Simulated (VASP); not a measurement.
A 63-atom supercell of GaSb (zinc blende) holds Sb vacancy in charge state +0. It is relaxed twice, with the total moment held at 1 and at 3 μB. All values below come from PBE GGA, VASP's PBE PAW potentials (set 64) (plane waves; VASP). Settings: PREC = Normal, LREAL = Auto, ISYM = 0, EDIFF = 1E-5, 400 eV cut-off, 1×1×1 Γ-centred mesh, Gaussian smearing of 0.050 eV, potentials Ga Sb.

The supercell is sampled at Γ alone, which is coarse: total energies, pressure and levels can be off, energies of defects by several tenths of an eV.

Which spin state lies lower, and by how much?

The state with 1 μB lies lower, by 0.46 eV.

The cell is a supercell with a defect, built from GaSb (zinc blende).
